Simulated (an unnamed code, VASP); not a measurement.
## Cross-check of Al (S5(210) boundary in fcc Al, shift (0.33, 0)) between VASP and the unnamed code

Aim: how closely do two programs agree when they are given the same cell, functional and k mesh? Of the first pair: The structure shown is the start of the unnamed-code relaxation below; VASP solves that cell, so the two are compared at the walk's first step.

Program: the unnamed code. Level of theory: plane waves, with VASP 6.6.1 beside it; PBE. Results are calculated unless marked as measured.

**1. Set-up**

The cell holds 21 atoms: 21 Al. Its edges and angles: a = 4.958 Å, b = 4.048 Å, c = 30.208 Å, α = 90.0°, β = 90.0°, γ = 65.9°. It derives from Al. As first built, before any earlier steps moved the atoms or strained the cell (in the runner's words): plane [2, 1, 0]; removed 2; opened 0.2. Vacuum lies along c.

**2. The unnamed code: relaxation, PBE**

The unnamed code runs on its PAW soft_1 files.

The two programs are compared at the cell with which this relaxation starts, whose forces are those of its first step.

The input, input.yaml:

```yaml
crystal:
  lattice:
    - [4.957730497, 0.0, 0.0]
    - [1.6525768323, 3.6952741352, 0.0]
    - [0.0, 0.0, 30.2082257911]
  atoms:
    - { symbol: Al, position: [0.6, 0.7000000001, 0.1655178306] }
    - { symbol: Al, position: [0.2, 0.4000000001, 0.195481643] }
    - { symbol: Al, position: [0.8, 0.1000000001, 0.2254454553] }
    - { symbol: Al, position: [0.4, 0.8000000001, 0.2554092677] }
    - { symbol: Al, position: [1.0, 0.5000000001, 0.28537308] }
    - { symbol: Al, position: [0.6, 0.2, 0.3153368924] }
    - { symbol: Al, position: [0.2, 0.9, 0.3453007047] }
    - { symbol: Al, position: [0.8, 0.6, 0.3752645171] }
    - { symbol: Al, position: [0.4, 0.3, 0.4052283294] }
    - { symbol: Al, position: [0.0, 0.0, 0.4351921418] }
    - { symbol: Al, position: [0.13, 0.6, 0.5017404797] }
    - { symbol: Al, position: [0.53, 0.9, 0.5317042921] }
    - { symbol: Al, position: [0.93, 0.2, 0.5616681044] }
    - { symbol: Al, position: [0.33, 0.5000000001, 0.5916319168] }
    - { symbol: Al, position: [0.73, 0.8000000001, 0.6215957291] }
    - { symbol: Al, position: [0.13, 0.1000000001, 0.6515595415] }
    - { symbol: Al, position: [0.53, 0.4000000001, 0.6815233538] }
    - { symbol: Al, position: [0.93, 0.7000000001, 0.7114871662] }
    - { symbol: Al, position: [0.33, 1.0e-10, 0.7414509785] }
    - { symbol: Al, position: [0.73, 0.3000000001, 0.7714147909] }
    - { symbol: Al, position: [0.13, 0.6000000001, 0.8013786032] }
kpoints:
  mp_grid: { grid: [6, 6, 1] }
hamiltonian:
  xc: pbe
  pseudopotentials: { kind: paw, paw: { folder: soft_1 } }
scf:
  occupations: { method: fermi_dirac, width: 0.1 }
relax:
  f_tol: 0.03
  max_steps: 80
  constraints: [{ sites: [0, 1, 2, 3] }]
```

Run with:

```
$ dft run input.yaml --threads 4 --pin off --max-ram 15360MiB --backend cpu --events-out ev --progress --plain --runs-dir out
```

Numbers of over 12 decimals in the logs are rounded to 6 here.

Log:

```text
Engine: dft, aarch64-unknown-linux-gnu
Pseudopotentials: kind: paw
Pseudopotential: Al, paw, valence charge 3, recommended cutoff 420 eV (normal), soft_1/Al.paw
Functional definition: PBE
  parameter kappa = 0.804
  parameter beta = 0.066725
  exchange = pbe_x(kappa = kappa, mu = beta*pi^2/3)
  correlation = pbe_c(beta = beta)
Crystal: 21 atoms, lattice volume = 553.420 Å³
Basis set: ecut = 420 eV, 10825 PW (Γ), exchange–correlation on 72×60×432 points (8 copies of the dense FFT grid, shifted against one another)
Bands: 53, of which v1, the nominal top of the filled ones, is band 32 counted from 1 (31 counted from 0)
Symmetry: 1 space group operations
Space group: P1 (ITA 1), of the structure as read, at distance tolerance 8.2e-5 Å
k-points: 20 of 36 (time reversal used)
Non-local potential: Al, projectors of the file, l = 0: 2, l = 1: 2, l = 2: 1
PAW form: soft (Blöchl's): semilocal exchange-correlation on the pseudo side does not see the compensation charge
PAW one-centre angular grid: Al, 110 points (default); XC on 64 Gauss nodes
Initial density: superposition of atomic densities (neutral atoms: chi_scale 0, normalization atom)
Initial wavefunctions: pseudopotential atomic-orbital guess
Functional: x = pbe(κ = 0.804, μ = 0.219515), c = pbe(β = 0.066725)
SCF iter   1: F=—  HF=-11286.489730 eV  |F-HF|=—  |Δ(HF+E_count)|=         —  Δρ=2.14e-2  dr2=2.69e1  ethr=3.10e-3  ⟨swp⟩=9.4  Hψ=6366  notcnv=0  defer=12
preconditioner: auto → LDOS  [metal: Δε(μ)=0.062 eV  Ē_g=6.426 eV  σ=0.100 eV  W_gap=0.15  n_scr=80 (ndim 8)  ℏωp=12.5 eV  f_vac=0.229  D(μ)=9.27/eV (n_scr^D=50)  β→1.0]
SCF iter   2: F=—  HF=-11284.208588 eV  |F-HF|=—  |Δ(HF+E_count)|=    2.28e0  Δρ=8.70e-3  dr2=3.34e0  ethr=3.10e-3  ⟨swp⟩=5.2  Hψ=2729  notcnv=0  defer=52
SCF iter   3: F=—  HF=-11284.046414 eV  |F-HF|=—  |Δ(HF+E_count)|=   1.62e-1  Δρ=1.71e-3  dr2=8.05e-2  ethr=3.10e-3  ⟨swp⟩=3.5  Hψ=1732  notcnv=0  defer=50
SCF iter   4: F=—  HF=-11284.038487 eV  |F-HF|=—  |Δ(HF+E_count)|=   7.93e-3  Δρ=4.38e-4  dr2=4.74e-3  ethr=1.28e-4  ⟨swp⟩=3.0  Hψ=2117  notcnv=0  defer=36
SCF iter   5: F=—  HF=-11284.038622 eV  |F-HF|=—  |Δ(HF+E_count)|=   1.35e-4  Δρ=1.17e-4  dr2=5.17e-4  ethr=7.53e-6  ⟨swp⟩=2.0  Hψ=1558  notcnv=0  defer=36
SCF iter   6: F=-11284.038630 eV  HF=-11284.038631 eV  |F-HF|=9.04e-7  |Δ(HF+E_count)|=   9.36e-6  Δρ=2.29e-5  dr2=6.85e-6  ethr=3.57e-8  ⟨swp⟩=4.3  Hψ=4162  notcnv=0
SCF 1 converged in 6 iterations: F = -11284.038630 eV  dr2 = 6.85e-6
  greatest PAW one-centre occupation: 0.505 electrons in one spin orbital (limit 2), on the Al atom at site 0 (counted from 0), in its partial waves of l = 0
relax step   1: F+E_penalty+E_count = -11284.03863042 eV  Δ(F+E_penalty+E_count) = +0.000e0 eV  max|allowed force component| = 6.934e-1 eV/Å  Δτ_max = 0.0000 Å  (6 SCF iters, dr2 threshold 2.25e-5 eV, accepted)
[...]
relax step   2: F+E_penalty+E_count = -11284.29449918 eV  Δ(F+E_penalty+E_count) = -2.559e-1 eV  max|allowed force component| = 2.649e-1 eV/Å  Δτ_max = 0.1931 Å  (5 SCF iters, dr2 threshold 3.00e-5 eV, accepted)
[...]
relax step   9: F+E_penalty+E_count = -11284.75755939 eV  Δ(F+E_penalty+E_count) = -1.881e-2 eV  max|allowed force component| = 5.627e-2 eV/Å  Δτ_max = 0.1956 Å  (5 SCF iters, dr2 threshold 2.28e-6 eV, accepted)
[...]
relax step  10: F+E_penalty+E_count = -11284.76937637 eV  Δ(F+E_penalty+E_count) = -1.182e-2 eV  max|allowed force component| = 4.507e-2 eV/Å  Δτ_max = 0.1938 Å  (6 SCF iters, dr2 threshold 1.84e-6 eV, accepted)
[...]
relax step  11: F+E_penalty+E_count = -11284.77444089 eV  Δ(F+E_penalty+E_count) = -5.065e-3 eV  max|allowed force component| = 4.186e-2 eV/Å  Δτ_max = 0.1935 Å  (6 SCF iters, dr2 threshold 1.18e-6 eV, accepted)
[...]
relax step  12: F+E_penalty+E_count = -11284.77554062 eV  Δ(F+E_penalty+E_count) = -1.100e-3 eV  max|allowed force component| = 2.137e-2 eV/Å  Δτ_max = 0.0405 Å  (5 SCF iters, dr2 threshold 1.12e-6 eV, accepted)
[...]
relax step  13: F+E_penalty+E_count = -11284.77554064 eV  Δ(F+E_penalty+E_count) = -1.778e-8 eV  max|allowed force component| = 2.132e-2 eV/Å  Δτ_max = 0.0000 Å  (2 SCF iters, accepted)
SCF converged after 2 iterations
Free energy (F): -11284.775541 eV
Harris-Foulkes:  -11284.775541 eV  (|F-HF|=7.83e-9)
Internal energy: -11284.496647 eV  (E = F + TS)
E sigma→0 (E₀):  -11284.636094 eV
Entropy (-TS):   -0.278893 eV (-13.281 meV/atom)
Fermi energy:    3.434522 eV
--- Per-component energies (eV) ---
  E_band       = -47.078677
  E_kinetic    = 456.190904
  E_local      = -11749.053154  (includes V_loc(G=0)·N_el)
  E_nonlocal   = 211.939874
  E_hartree    = 5853.361397
  E_xc         = -781.861704
  E_vxc        = -599.637150  (∫ρ·V_xc dr)
  E_paw        = -9857.192564  (= ΣΔE_a)
  E_vpaw       = -73.242889  (= ΣTr[D̂ρ^β])
  E_aug_tail   = -0.000042  (compensation charges beyond the density's cutoff)
  E_ewald      = 4582.118642
  E_smearing   = -0.278893  (= −TS)
  E_closure    = 0.000000  (closes the sum)
  Σ components = -11284.775541   (vs F -11284.775541, Δ=0.00e0)
--- Forces (eV/Å), atoms counted from 1 ---
  atom   1  Al    -0.00994589     0.00418453     0.29578060
  atom   2  Al    -0.07365576     0.03379396    -0.26112439
  atom   3  Al     0.07985619    -0.03389195    -0.05898023
  atom   4  Al     0.01724166    -0.00392270     0.01762304
  atom   5  Al    -0.00005297    -0.00376822    -0.00169148
  atom   6  Al    -0.00588862     0.00818199     0.00301263
  atom   7  Al     0.00103728    -0.00180560    -0.00584875
  atom   8  Al    -0.00196542    -0.00000838     0.00354148
  atom   9  Al    -0.00685067     0.00320308    -0.00826979
  atom  10  Al     0.01324033    -0.00815838     0.00070702
  atom  11  Al    -0.01019861     0.00836182     0.00533121
  atom  12  Al     0.00445724     0.00241973     0.00687206
  atom  13  Al     0.00106818    -0.01132710    -0.00079338
  atom  14  Al    -0.00551023     0.00288772     0.00434982
  atom  15  Al     0.00122797    -0.00053498     0.00871994
  atom  16  Al     0.00626031     0.00157746    -0.02132385
  atom  17  Al    -0.00721223     0.00426318    -0.01394797
  atom  18  Al    -0.00512687    -0.00127195    -0.00298632
  atom  19  Al     0.00339937    -0.00436414     0.01385960
  atom  20  Al    -0.00675017     0.00118612     0.01241649
  atom  21  Al     0.00534691    -0.00099075     0.00275153
  max |Σ_I F_I| component: 2.20e-5 eV/Å
--- Relaxed structure (13 steps of the walk, 13 accepted, 0 SCFs on fresh bases) ---
  F+E_penalty+E_count = -11284.77554064 eV   max|allowed force component| = 2.132e-2 eV/Å
  atoms:
    - { symbol: Al, position: [0.6, 0.700000, 0.1655178306] }
    - { symbol: Al, position: [0.2, 0.4000000001, 0.195482] }
    - { symbol: Al, position: [0.800000, 0.1000000001, 0.2254454553] }
    - { symbol: Al, position: [0.4, 0.8000000001, 0.2554092677] }
    - { symbol: Al, position: [1.008229, 0.496335, 0.285914] }
    - { symbol: Al, position: [0.615321, 0.192731, 0.314095] }
    - { symbol: Al, position: [0.205338, 0.898198, 0.345500] }
    - { symbol: Al, position: [0.808765, 0.597158, 0.377702] }
    - { symbol: Al, position: [0.404160, 0.299030, 0.400013] }
    - { symbol: Al, position: [-0.035268, 0.021883, 0.444481] }
    - { symbol: Al, position: [0.357038, 0.327245, 0.485030] }
    - { symbol: Al, position: [0.757809, 0.626436, 0.506133] }
    - { symbol: Al, position: [1.151948, -0.069387, 0.539371] }
    - { symbol: Al, position: [0.561642, 0.225467, 0.570808] }
    - { symbol: Al, position: [0.955048, 0.529062, 0.598548] }
    - { symbol: Al, position: [0.355555, -0.171213, 0.628931] }
    - { symbol: Al, position: [0.753133, 0.130384, 0.659280] }
    - { symbol: Al, position: [1.140035, 0.437293, 0.687845] }
    - { symbol: Al, position: [0.541944, -0.263507, 0.718978] }
    - { symbol: Al, position: [0.932654, 0.041206, 0.752119] }
    - { symbol: Al, position: [0.325952, 0.344433, 0.773769] }
```

Run time: 2.3 min. Hardware: 4 threads of Arm Neoverse V1, shared host; peak memory 1.1 GiB.

In the SCF lines HF is the Harris–Foulkes energy and dr2 the Hartree energy of the density residual, in eV; the loop may stop once dr2 is under the threshold and the program's other checks hold. Hψ counts applications of the Hamiltonian.

(Continued in part 2 of 2.)

[Lines on the potential files, build, host, timing and source positions are cut from VASP's logs without a mark.]

[Logs are printed without paths, hosts, clocks, repeated set-up lines and the standing remarks that a program may print on its own settings, such as how far it seeks lower states.]

[Hosts, paths, dates, database ids (printed as entryN), source tags and the programs' standing remarks are cut or masked in the printed files.]

[VASP runs that did not converge can be left out without a line of their own.]
